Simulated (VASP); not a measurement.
Na$_{2}$S (antifluorite) is relaxed at rising pressure, each step from the one before. Symmetry mostly holds the structure type, and other phases were not tried. The mesh follows the cell, and a change of mesh leaves a small step in the series.

Data:

Na2S is taken in the cubic space group Fm-3m (No. 225), the anti-fluorite structure, Pearson symbol cF12. Lattice parameters: a = b = c = 6.4990 Å, α = β = γ = 90.00°. Na on 8c is coordinated by 4 S at 2.814 Å (tetrahedral). S on 4a sees 8 Na at 2.814 Å (cubic). (Neighbours: up to the widest gap in distance over summed covalent radii, below 1.35, at either atom; cation-cation and far metal-metal contacts left out.)
(The calculation used a cell of 3 atoms; values per cell refer to that cell.)

Calculation: PBEsol GGA, VASP's PBE PAW potentials (set 64) (plane waves; VASP 6.6.1). Run with 500 eV cut-off, 6×6×6 Γ-centred mesh, Gaussian smearing of 0.050 eV, potentials Na_pv S.

| P (GPa) | V (Å³/atom) | H − H(0) (eV/atom) | space group | k-mesh |
|---|---|---|---|---|
| 0 | 22.87 | 0.000 | Fm-3m | 6×6×6 |
| 5 | … | … | Fm-3m | 6×6×6 |
| 10 | 18.55 | 1.272 | Fm-3m | 6×6×6 |
| 20 | 16.50 | 2.361 | Fm-3m | 7×7×7 |
| 30 | 15.20 | 3.347 | Fm-3m | 7×7×7 |
| 45 | … | … | Fm-3m | 7×7×7 |

### Question
Some entries are withheld; supply them.

### Answer

- 45, V (Å³/atom): 13.85
- 45, H − H(0) (eV/atom): 4.702
- 5, V (Å³/atom): 20.23
- 5, H − H(0) (eV/atom): 0.669

Pressures at which the relaxation failed are left out.

The compound is Na2S in the antifluorite structure.
